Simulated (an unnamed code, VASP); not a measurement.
# W2NO2: VASP beside the unnamed code, part 2 of 2

One calculation is typed for both programs; each brings its own data sets. How far apart do they land? The cell is taken from a series of runs on this material, whose earlier steps may have relaxed, scaled, displaced or heated it; both programs get it as it stands.

VASP 6.6.1 and the unnamed code.

So far: Starting point; VASP: zone-centre phonons, LDA.

### 2. VASP: zone-centre phonons, LDA (continued)

Level of this step: LDA, no spin polarisation; plane waves and PAW (N, W, O) (VASP).

Numbers of over 12 decimals in the logs are rounded to 6 here.

OUTCAR, selected parts (step 2):

```text
ion  position               nearest neighbor table
   1  0.000  0.000  0.307-   2 2.08   3 2.08   3 2.08   2 2.08   3 2.08   2 2.08
   2  0.333  0.667  0.338-   4 2.08   4 2.08   4 2.08   1 2.08   1 2.08   1 2.08   3 2.74   3 2.74
                             3 2.74
   3  0.667  0.333  0.275-   5 2.08   5 2.08   5 2.08   1 2.08   1 2.08   1 2.08   2 2.74   2 2.74
                             2 2.74
   4  0.667  0.333  0.369-   2 2.08   2 2.08   2 2.08
   5  0.333  0.667  0.244-   3 2.08   3 2.08   3 2.08

  LATTYP: Found a hexagonal cell.
 ALAT       =     3.1366917155
 C/A-ratio  =    10.3931157273

 Subroutine GETGRP returns: Found 12 space group operations
 (whereof  6 operations were pure point group operations)

The static configuration has the point symmetry C_3v.
 The point group associated with its full space group is D_3d.

 Found     37 irreducible k-points:

   k-points           NKPTS =     37   k-points in BZ     NKDIM =     37   number of bands    NBANDS=     20

   dimension x,y,z NGX =    28 NGY =   28 NGZ =  270
   dimension x,y,z NGXF=    56 NGYF=   56 NGZF=  540

   ENCUT  =  600.0 eV  44.10 Ry    6.64 a.u.   6.26  6.26 65.11*2*pi/ulx,y,z

   NELECT =      29.0000    total number of electrons

 k-points in reciprocal lattice and weights: Automatic mesh
   0.00000000  0.00000000  0.00000000       0.003
   0.05555556  0.00000000  0.00000000       0.019
   0.11111111  0.00000000  0.00000000       0.019
   0.16666667 -0.00000000  0.00000000       0.019
   0.22222222 -0.00000000  0.00000000       0.019
   0.27777778  0.00000000  0.00000000       0.019
   0.33333333  0.00000000  0.00000000       0.019
   0.38888889  0.00000000  0.00000000       0.019
   0.44444444 -0.00000000  0.00000000       0.019
[...]
0.33333333  0.27777778  0.00000000       0.037
   0.33333333  0.33333333  0.00000000       0.006

 average (electrostatic) potential at core
       1 -73.9074       2 -50.7414       3 -50.7414       4 -80.6531       5 -80.6531

[...]
POSITION                                       TOTAL-FORCE (eV/Angst)
 -----------------------------------------------------------------------------------
      0.00000      0.00000     10.00000        -0.000000      0.000000      0.000000
     -0.00000      1.81097     11.02608         0.000000     -0.000000     -0.047175
      1.56835      0.90548      8.97392        -0.000000      0.000000      0.047175
      1.56835      0.90548     12.04396        -0.000000     -0.000000      0.052014
     -0.00000      1.81097      7.95604         0.000000      0.000000     -0.052014
 -----------------------------------------------------------------------------------
    total drift:                                0.000000     -0.000000     -0.000006

 Eigenvectors and eigenvalues of the dynamical matrix
 ----------------------------------------------------

   1 f  =   21.885723 THz   137.512053 2PiTHz  730.029138 cm-1    90.512037 meV
             X         Y         Z           dx          dy          dz
      0.000000  0.000000 10.000000    -0.439605    0.869496   -0.000000
     -0.000000  1.810970 11.026078     0.043884   -0.086797    0.000000
      1.568346  0.905485  8.973922     0.043884   -0.086797    0.000000
      1.568346  0.905485 12.043964     0.056898   -0.112539   -0.000000
     -0.000000  1.810970  7.956036     0.056898   -0.112539    0.000000

   2 f  =   21.885723 THz   137.512053 2PiTHz  730.029138 cm-1    90.512037 meV
             X         Y         Z           dx          dy          dz
      0.000000  0.000000 10.000000     0.869496    0.439605    0.000000
     -0.000000  1.810970 11.026078    -0.086797   -0.043884   -0.000000
      1.568346  0.905485  8.973922    -0.086797   -0.043884   -0.000000
      1.568346  0.905485 12.043964    -0.112539   -0.056898   -0.000000
     -0.000000  1.810970  7.956036    -0.112539   -0.056898   -0.000000

   3 f  =   16.900239 THz   106.187335 2PiTHz  563.731302 cm-1    69.893742 meV
             X         Y         Z           dx          dy          dz
      0.000000  0.000000 10.000000     0.000000   -0.000000   -0.612829
     -0.000000  1.810970 11.026078    -0.000000    0.000000   -0.078367
      1.568346  0.905485  8.973922    -0.000000    0.000000   -0.078367
      1.568346  0.905485 12.043964    -0.000000   -0.000000    0.553244
     -0.000000  1.810970  7.956036     0.000000   -0.000000    0.553244

   4 f  =   16.403406 THz   103.065641 2PiTHz  547.158738 cm-1    67.839007 meV
             X         Y         Z           dx          dy          dz
      0.000000  0.000000 10.000000    -0.000000   -0.000000    0.000000
     -0.000000  1.810970 11.026078     0.000000    0.000000   -0.191710
      1.568346  0.905485  8.973922     0.000000    0.000000    0.191710
      1.568346  0.905485 12.043964     0.000000   -0.000000    0.680623
     -0.000000  1.810970  7.956036     0.000000   -0.000000   -0.680623

   5 f  =   14.244671 THz    89.501910 2PiTHz  475.151094 cm-1    58.911201 meV
             X         Y         Z           dx          dy          dz
      0.000000  0.000000 10.000000    -0.000000   -0.000000    0.768421
     -0.000000  1.810970 11.026078    -0.000000    0.000000   -0.222393
      1.568346  0.905485  8.973922     0.000000   -0.000000   -0.222393
      1.568346  0.905485 12.043964     0.000000   -0.000000    0.394089
     -0.000000  1.810970  7.956036    -0.000000    0.000000    0.394089

   6 f  =   13.198706 THz    82.929914 2PiTHz  440.261435 cm-1    54.585437 meV
             X         Y         Z           dx          dy          dz
      0.000000  0.000000 10.000000    -0.000000   -0.000000    0.000000
     -0.000000  1.810970 11.026078     0.067819   -0.134142   -0.000000
      1.568346  0.905485  8.973922    -0.067819    0.134142   -0.000000
      1.568346  0.905485 12.043964    -0.311747    0.616620    0.000000
     -0.000000  1.810970  7.956036     0.311747   -0.616620    0.000000

   7 f  =   13.198706 THz    82.929914 2PiTHz  440.261435 cm-1    54.585437 meV
             X         Y         Z           dx          dy          dz
      0.000000  0.000000 10.000000    -0.000000    0.000000    0.000000
     -0.000000  1.810970 11.026078     0.134142    0.067819   -0.000000
      1.568346  0.905485  8.973922    -0.134142   -0.067819    0.000000
      1.568346  0.905485 12.043964    -0.616620   -0.311747    0.000000
     -0.000000  1.810970  7.956036     0.616620    0.311747    0.000000

   8 f  =   12.125283 THz    76.185401 2PiTHz  404.455908 cm-1    50.146119 meV
             X         Y         Z           dx          dy          dz
      0.000000  0.000000 10.000000     0.058585   -0.115878    0.000000
     -0.000000  1.810970 11.026078    -0.096971    0.191802    0.000000
      1.568346  0.905485  8.973922    -0.096971    0.191802   -0.000000
      1.568346  0.905485 12.043964     0.301111   -0.595576   -0.000000
     -0.000000  1.810970  7.956036     0.301111   -0.595576   -0.000000

   9 f  =   12.125283 THz    76.185401 2PiTHz  404.455908 cm-1    50.146119 meV
             X         Y         Z           dx          dy          dz
      0.000000  0.000000 10.000000    -0.115878   -0.058585   -0.000000
     -0.000000  1.810970 11.026078     0.191802    0.096971    0.000000
      1.568346  0.905485  8.973922     0.191802    0.096971   -0.000000
      1.568346  0.905485 12.043964    -0.595576   -0.301111   -0.000000
     -0.000000  1.810970  7.956036    -0.595576   -0.301111   -0.000000

  10 f  =    7.007459 THz    44.029163 2PiTHz  233.743668 cm-1    28.980508 meV
             X         Y         Z           dx          dy          dz
      0.000000  0.000000 10.000000    -0.000000    0.000000   -0.000000
     -0.000000  1.810970 11.026078     0.000000    0.000000   -0.680623
      1.568346  0.905485  8.973922     0.000000    0.000000    0.680623
      1.568346  0.905485 12.043964    -0.000000   -0.000000   -0.191710
     -0.000000  1.810970  7.956036    -0.000000   -0.000000    0.191710

  11 f  =    3.653180 THz    22.953604 2PiTHz  121.856954 cm-1    15.108330 meV
             X         Y         Z           dx          dy          dz
      0.000000  0.000000 10.000000    -0.000000    0.000000    0.000000
     -0.000000  1.810970 11.026078     0.311740   -0.616624    0.000000
      1.568346  0.905485  8.973922    -0.311740    0.616624    0.000000
      1.568346  0.905485 12.043964     0.067817   -0.134142    0.000000
     -0.000000  1.810970  7.956036    -0.067817    0.134142    0.000000

  12 f  =    3.653180 THz    22.953604 2PiTHz  121.856954 cm-1    15.108330 meV
             X         Y         Z           dx          dy          dz
      0.000000  0.000000 10.000000    -0.000000   -0.000000   -0.000000
     -0.000000  1.810970 11.026078     0.616624    0.311740   -0.000000
      1.568346  0.905485  8.973922    -0.616624   -0.311740   -0.000000
      1.568346  0.905485 12.043964     0.134142    0.067817   -0.000000
     -0.000000  1.810970  7.956036    -0.134142   -0.067817   -0.000000

  13 f/i=    0.002223 THz     0.013969 2PiTHz    0.074160 cm-1     0.009195 meV
             X         Y         Z           dx          dy          dz
      0.000000  0.000000 10.000000    -0.124308    0.135689   -0.000000
     -0.000000  1.810970 11.026078    -0.450289    0.491517   -0.000000
      1.568346  0.905485  8.973922    -0.450289    0.491517   -0.000000
      1.568346  0.905485 12.043964    -0.132920    0.145090   -0.000000
     -0.000000  1.810970  7.956036    -0.132920    0.145090   -0.000000

  14 f/i=    0.002223 THz     0.013969 2PiTHz    0.074160 cm-1     0.009195 meV
             X         Y         Z           dx          dy          dz
      0.000000  0.000000 10.000000    -0.135689   -0.124308   -0.000000
     -0.000000  1.810970 11.026078    -0.491517   -0.450289   -0.000000
      1.568346  0.905485  8.973922    -0.491517   -0.450289   -0.000000
      1.568346  0.905485 12.043964    -0.145090   -0.132920   -0.000000
     -0.000000  1.810970  7.956036    -0.145090   -0.132920   -0.000000

  15 f/i=    0.006708 THz     0.042147 2PiTHz    0.223751 cm-1     0.027742 meV
             X         Y         Z           dx          dy          dz
      0.000000  0.000000 10.000000    -0.000000   -0.000000    0.184308
     -0.000000  1.810970 11.026078    -0.000000   -0.000000    0.666633
      1.568346  0.905485  8.973922    -0.000000   -0.000000    0.666633
      1.568346  0.905485 12.043964    -0.000000   -0.000000    0.196508
     -0.000000  1.810970  7.956036    -0.000000   -0.000000    0.196508

 ELASTIC MODULI CONTR FROM IONIC RELAXATION (kBar)
 Direction    XX          YY          ZZ          XY          YZ          ZX
 --------------------------------------------------------------------------------
 XX       -1077.8243    554.6633   -432.8122      0.0000    422.8185     -0.0000
 YY         554.6633  -1077.8243   -432.8122      0.0000   -422.8185      0.0000
 ZZ        -432.8122   -432.8122   -774.0650      0.0000      0.0000     -0.0000
 XY           0.0000      0.0000      0.0000   -816.2438      0.0000    490.2871
 YZ         422.8185   -422.8185      0.0000      0.0000   -315.4513      0.0000
 ZX          -0.0000      0.0000     -0.0000    490.2871      0.0000   -399.1470
 --------------------------------------------------------------------------------
```

This run has no spin polarisation, so a moment on W, if there is one, isn't seen. Its electron count is odd, so without a moment it is a metal by construction. The data set W keeps the semicore shell frozen, which is cheaper and a little less accurate.

### 3. The unnamed code: zone-centre phonons, LDA

The unnamed code runs on its PAW soft_1 files.

The same cell, functional (in two slightly different forms), mesh and smearing now go to the unnamed code, which takes its cutoff from its data sets.

input.yaml reads:

```yaml
crystal:
  lattice:
    - [3.1366917155, 0.0, 0.0]
    - [-1.5683458578, 2.7164547095, 0.0]
    - [0.0, 0.0, 32.6]
  atoms:
    - { symbol: "N", position: [0.0, 0.0, 0.3067484663] }
    - { symbol: W, position: [0.3333333333, 0.6666666667, 0.3382232602] }
    - { symbol: W, position: [0.6666666667, 0.3333333333, 0.2752736724] }
    - { symbol: O, position: [0.6666666667, 0.3333333333, 0.3694467436] }
    - { symbol: O, position: [0.3333333333, 0.6666666667, 0.244050189] }
  periodic: [true, true, false]
kpoints:
  mp_grid: { grid: [18, 18, 1] }
hamiltonian:
  xc: lda
  pseudopotentials: { kind: paw, paw: { folder: soft_1 }, xc_functional: pbe }
scf:
  occupations: { method: methfessel_paxton, width: 0.2 }
output:
  eigenvalues: true
phonons:
  method: dfpt
```

On the command line:

```bash
dft run input.yaml --threads 4 --pin off --max-ram 16384MiB --backend cpu --events-out ev --progress --plain --runs-dir out
```

Log:

```text
Warning: crystal.symmetry: narrowed to the stabiliser of the run's FFT grids — unitary ops 12 → 6. A phonons.method: dfpt run fills in the rows of the dynamical matrix that it does not solve by its symmetry operations, which is exact only for operations that map its FFT grids onto themselves: filled in by any other, the frequencies could depend on the order in which like atoms are typed, or, by more than the grids' own error, on where the crystal sits among the grids' points. Excluded: 6 operations. The run can therefore solve more perturbations, solve them on more k-points, or both, and cost more. [rest of the remark cut]
Engine: dft, aarch64-unknown-linux-gnu
Pseudopotentials: kind: paw
Pseudopotential: N, paw, valence charge 5, recommended cutoff 420 eV (normal), soft_1/N.paw
Pseudopotential: W, paw, valence charge 14, recommended cutoff 420 eV (normal), soft_1/W.paw
Pseudopotential: O, paw, valence charge 6, recommended cutoff 420 eV (normal), soft_1/O.paw
Functional definition: SPW92
  exchange = slater_x
  correlation = pw_c
Crystal: 5 atoms, lattice volume = 277.774 Å³
Basis set: ecut = 420 eV, 5401 PW (Γ), exchange–correlation on 48×48×450 points (8 copies of the dense FFT grid, shifted against one another)
Bands: 28, of which v1, the nominal top of the filled ones, is band 23 counted from 1 (22 counted from 0)
Symmetry: 12 space group operations
k-points: 91 of 324 (irreducible under 2 space group operations, time reversal used)
Non-local potential: N, projectors of the file, l = 0: 2, l = 1: 2, l = 2: 1
Non-local potential: W, projectors of the file, l = 0: 3, l = 1: 2, l = 2: 2, l = 3: 1
Non-local potential: O, projectors of the file, l = 0: 2, l = 1: 2, l = 2: 1
PAW form: soft (Blöchl's): semilocal exchange-correlation on the pseudo side does not see the compensation charge
PAW frozen core: N, regenerated for the run's functional, and the local potential with it (the file was generated under x = pbe(κ = 0.804, μ = 0.219515), c = pbe(β = 0.066725))
PAW frozen core: W, regenerated for the run's functional, and the local potential with it (the file was generated under x = pbe(κ = 0.804, μ = 0.219515), c = pbe(β = 0.066725))
PAW frozen core: O, regenerated for the run's functional, and the local potential with it (the file was generated under x = pbe(κ = 0.804, μ = 0.219515), c = pbe(β = 0.066725))
PAW one-centre angular grid: N, 110 points (default); XC on 64 Gauss nodes
PAW one-centre angular grid: W, 590 points (default); XC on 64 Gauss nodes
PAW one-centre angular grid: O, 110 points (default); XC on 64 Gauss nodes
Initial density: superposition of atomic densities (neutral atoms: chi_scale 0, normalization atom)
Initial wavefunctions: pseudopotential atomic-orbital guess
Functional: x = slater, c = lda
SCF iter   1: F=—  HF=-21750.219676 eV  |F-HF|=—  |Δ(HF+E_count)|=         —  Δρ=7.29e-2  dr2=1.61e1  ethr=3.10e-3  ⟨swp⟩=13.0  Hψ=19840  notcnv=0
preconditioner: auto → LDOS  [metal: Δε(μ)=0.040 eV  Ē_g=11.932 eV  σ=0.200 eV  W_gap=0.17  n_scr=20 (ndim 8)  ℏωp=12.0 eV  f_vac=0.778  D(μ)=2.23/eV (n_scr^D=12)  β→1.0]
SCF iter   2: F=—  HF=-21748.360050 eV  |F-HF|=—  |Δ(HF+E_count)|=    1.86e0  S|Δr|=    0.00e0  Δρ=7.15e-2  dr2=1.11e1  ethr=3.10e-3  ⟨swp⟩=5.9  Hψ=10547  notcnv=0  defer=90
SCF iter   3: F=—  HF=-21745.973267 eV  |F-HF|=—  |Δ(HF+E_count)|=    2.39e0  S|Δr|=    0.00e0  Δρ=1.39e-2  dr2=5.05e-1  ethr=3.10e-3  ⟨swp⟩=4.9  Hψ=8641  notcnv=0  defer=84
SCF iter   4: F=—  HF=-21745.870352 eV  |F-HF|=—  |Δ(HF+E_count)|=   1.03e-1  S|Δr|=    0.00e0  Δρ=2.63e-3  dr2=1.86e-2  ethr=1.12e-3  ⟨swp⟩=3.1  Hψ=5726  notcnv=0  defer=91
SCF iter   5: F=—  HF=-21745.867570 eV  |F-HF|=—  |Δ(HF+E_count)|=   2.78e-3  S|Δr|=    0.00e0  Δρ=4.39e-4  dr2=4.90e-4  ethr=4.13e-5  ⟨swp⟩=3.8  Hψ=6584  notcnv=0  defer=91
SCF iter   6: F=—  HF=-21745.867599 eV  |F-HF|=—  |Δ(HF+E_count)|=   2.87e-5  S|Δr|=    0.00e0  Δρ=1.17e-4  dr2=2.49e-5  ethr=1.09e-6  ⟨swp⟩=3.3  Hψ=5809  notcnv=0  defer=91
SCF iter   7: F=—  HF=-21745.867645 eV  |F-HF|=—  |Δ(HF+E_count)|=   4.66e-5  S|Δr|=    0.00e0  Δρ=2.79e-5  dr2=1.30e-6  ethr=5.52e-8  ⟨swp⟩=3.5  Hψ=5872  notcnv=0  defer=91
SCF iter   8: F=—  HF=-21745.867477 eV  |F-HF|=—  |Δ(HF+E_count)|=   1.68e-4  S|Δr|=    0.00e0  Δρ=5.55e-6  dr2=4.31e-8  ethr=2.90e-9  ⟨swp⟩=4.0  Hψ=6770  notcnv=0  defer=91
SCF iter   9: F=—  HF=-21745.867478 eV  |F-HF|=—  |Δ(HF+E_count)|=   4.83e-7  S|Δr|=    0.00e0  Δρ=1.15e-6  dr2=2.89e-9  ethr=9.57e-11  ⟨swp⟩=3.8  Hψ=6496  notcnv=0  defer=91
SCF iter  10: F=—  HF=-21745.867478 eV  |F-HF|=—  |Δ(HF+E_count)|=   5.38e-8  S|Δr|=    0.00e0  Δρ=2.34e-7  dr2=1.08e-10  ethr=6.43e-12  ⟨swp⟩=3.7  Hψ=5876  notcnv=0  defer=91
SCF iter  11: F=-21745.867478 eV  HF=-21745.867478 eV  |F-HF|=2.33e-10  |Δ(HF+E_count)|=   6.34e-9  S|Δr|=    0.00e0  Δρ=4.71e-8  dr2=4.02e-12  ethr=1.00e-12  ⟨swp⟩=26.0  Hψ=25901  notcnv=0
SCF 1 converged in 11 iterations: F = -21745.867478 eV  dr2 = 4.02e-12
  greatest PAW one-centre occupation: 0.999 electrons in one spin orbital (limit 2), on the W atom at site 2 (counted from 0), in its partial waves of l = 0
DFPT response loops at Γ: preconditioner auto → none (partly filled bands, converged f_vac=0.788); β = 0.50; Broyden in place of MSR1
SCF converged after 11 iterations
Stability not checked: this state was not tested for a lower state beside it, because cold or Methfessel-Paxton smearing, or corrected tetrahedra, fill the levels in a way that the test cannot read (fill_not_monotonic; see scf.lower_state_search)
Free energy (F): -21745.867478 eV
Harris-Foulkes:  -21745.867478 eV  (|F-HF|=2.33e-10)
Internal energy: -21745.867053 eV  (E = F + TS)
E sigma→0 (E₀):  -21745.867372 eV
Entropy (-TS):   -0.000424 eV (-0.085 meV/atom)
Fermi energy:    -5.749521 eV
--- Per-component energies (eV) ---
  E_band       = -1270.749946
  E_kinetic    = 1315.567996
  E_local      = -142347.358468  (includes V_loc(G=0)·N_el)
  E_nonlocal   = 106.561795
  E_hartree    = 70408.915317
  E_xc         = -731.749087
  E_vxc        = -719.503127  (∫ρ·V_xc dr)
  E_paw        = -17071.159673  (= ΣΔE_a)
  E_vpaw       = -443.851682  (= ΣTr[D̂ρ^β])
  E_aug_tail   = 0.002751  (compensation charges beyond the density's cutoff)
  E_ewald      = 66572.511931
  E_core_change = 0.840386  (= ΣΔE_core)
  E_smearing   = -0.000424  (= −TS)
  E_closure    = -0.000000  (closes the sum)
  Σ components = -21745.867478   (vs F -21745.867478, Δ=0.00e0)
--- Band table (eV; the first three rows and the last of 91) ---
  k-point 0: bands = [... 19 lower, -9.5370, -8.6271, -8.6271, -6.4374, -4.6120, -4.6120, -4.3274, -2.8098, ... 1 higher]
  k-point 1: bands = [... 19 lower, -9.4485, -8.3834, -8.3590, -6.4846, -4.5794, -4.5343, -4.2990, -2.9290, ... 1 higher]
  k-point 2: bands = [... 19 lower, -9.3056, -8.1166, -7.8946, -6.5114, -4.4656, -4.3693, -4.2081, -3.1208, ... 1 higher]
  k-point 90: bands = [... 19 lower, -9.9176, -7.4535, -6.7297, -5.7319, -4.1726, -3.5719, -3.4282, -2.5132, ... 1 higher]
--- Phonons (Γ-DFPT): 10 representative perturbations + reference, on 91 of 324 k-points (Σ response iterations 55) ---
  ASR residual: 6.811e-5 → 0.000e0 eV/Å²; symmetrization residual: 1.461e-5 eV/Å²
  The last average, over the group as it would stand without the narrowing to the FFT grids, took up to 2.415e-6 eV/Å² of the zone centre's force constants
  ASR residual per site (eV/Å²): 3.73e-5 6.09e-5 6.81e-5 3.16e-5 2.75e-5
  Γ frequencies (cm⁻¹): 0.00 0.00 0.00 119.98 119.98 234.21 391.25 391.25 428.69 428.69 463.53 542.08 552.57 716.49 716.49
  non-analytic LO–TO correction: not included (Born effective charges unavailable; polar crystals: no LO–TO splitting at Γ)
```

Run time: 4.3 min. Hardware: 4 threads of Arm Neoverse V1, shared host; peak memory 2.2 GiB.

### 4. Differences

Known differences besides the potentials themselves: the unnamed code cuts the interaction across the vacuum, VASP repeats the sheet without a dipole correction; the data sets hold 45 valence electrons in the unnamed code (on its PAW soft_1 files) and 29 in VASP; the cutoff is 420 eV in the unnamed code and 600 eV in VASP; VASP's log shows a relativistic correction to its local exchange, the unnamed code's none. Total energies have different zeros and are not compared.

Both answers:

```csv
quantity,unnamed code,VASP,difference
optical mode 1 to 2 (cm⁻¹),120.0,121.9,-1.54 %
optical mode 3 (cm⁻¹),234.2,233.7,+0.20 %
optical mode 4 to 5 (cm⁻¹),391.2,404.5,-3.27 %
optical mode 6 to 7 (cm⁻¹),428.7,440.3,-2.63 %
optical mode 8 (cm⁻¹),463.5,475.2,-2.45 %
optical mode 9 (cm⁻¹),542.1,547.2,-0.93 %
optical mode 10 (cm⁻¹),552.6,563.7,-1.98 %
optical mode 11 to 12 (cm⁻¹),716.5,730.0,-1.85 %
```

Modes are paired by rising frequency, not by their patterns, so a pair may set unlike modes beside each other; they are those without the splitting of longitudinal modes. Where the cell holds vacuum, a pressure given here is an average over it and none of the material.

### 5. Summary of results

```json
{"r.m.s. difference of the optical zone-centre modes, each program's sorted by frequency (zone-centre phonons, LDA)": "10 cm⁻¹", "difference in optical mode 4 to 5 (zone-centre phonons, LDA)": "-3.3 %"}
```

What this shows: The r.m.s. difference of the optical zone-centre modes, each program's sorted by frequency is 10 cm⁻¹ (zone-centre phonons, LDA). The data sets hold unlike numbers of valence electrons (45 in the unnamed code and 29 in VASP), so part of the differences may come from the potentials. Among the rows given in per cent, the largest difference of the zone-centre phonons, LDA pair is in optical mode 4 to 5, -3.3 %. How closely two codes agree says nothing of how well the functional describes the real material.

[Lines on the potential files, build, host, timing and source positions are cut from VASP's logs without a mark.]

[Logs are printed without paths, hosts, clocks, repeated set-up lines and the standing remarks that a program may print on its own settings, such as how far it seeks lower states.]

[Hosts, paths, dates, database ids (printed as entryN), source tags and the programs' standing remarks are cut or masked in the printed files.]

[VASP runs that did not converge can be left out without a line of their own.]
